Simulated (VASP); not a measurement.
A convergence study with VASP on Na2S (antifluorite): one setting is varied, all else stays as given below, so the limit is that of these other settings. The cell's lengths are 1 % over those of the tabulated start and one atom is moved, so it is off equilibrium.

```
CELL_PARAMETERS angstrom
      0.00000     3.30270     3.30270
      3.30270     0.00000     3.30270
      3.30270     3.30270     0.00000
ATOMIC_POSITIONS crystal
  Na 0.25000 0.25000 0.25000
  Na 0.75000 0.75000 0.75000
  S  0.99083 0.00917 0.00917
```

All values below come from PBE GGA, VASP's PBE PAW potentials (set 64) (plane waves; VASP). The tightest run used: 1000 eV cut-off, 7×7×7 Γ-centred mesh, Gaussian smearing of 0.050 eV, potentials Na_pv S.

The reference is ENCUT = 1000, which took about 4 core-minutes. The timings are rough (shared machines, no repeats); factors under 2 mean little.

**Question.** Of the settings ENCUT = 150; ENCUT = 200; ENCUT = 250; ENCUT = 300; ENCUT = 350; ENCUT = 400; ENCUT = 450; ENCUT = 500; ENCUT = 550; ENCUT = 600; ENCUT = 650; ENCUT = 700; ENCUT = 750; ENCUT = 800; ENCUT = 850; ENCUT = 1000, which is the lowest that keeps the difference from the reference in E (eV/atom) within 0.002 from there on, and what does it cost?

**Answer.** ENCUT = 300; its cost over the reference is about 1/7.
```csv
setting,difference in E (eV/atom),cost over the reference
ENCUT = 150,2.8157,about 1/20
ENCUT = 200,0.1901,about 1/10
ENCUT = 250,0.0076,about 1/9
ENCUT = 300,0.0001,about 1/7
ENCUT = 350,0.0000,about 1/7
ENCUT = 400,0.0001,about 1/5
ENCUT = 450,0.0001,about 1/5
ENCUT = 500,0.0000,about 1/3
ENCUT = 550,0.0000,about 1/2
ENCUT = 600,0.0001,within a factor of 2
ENCUT = 650,0.0000,within a factor of 2
ENCUT = 700,0.0000,about 1/2
ENCUT = 750,0.0000,within a factor of 2
ENCUT = 800,0.0000,within a factor of 2
ENCUT = 850,0.0000,within a factor of 2
ENCUT = 1000,0.0000,reference
```

Left out are rungs that failed or repeat a setting and relaxations that didn't move; long series are thinned to 24 rows.

The compound is Na2S in the antifluorite structure. The cell was not relaxed at this level, it is distorted from the ideal structure.
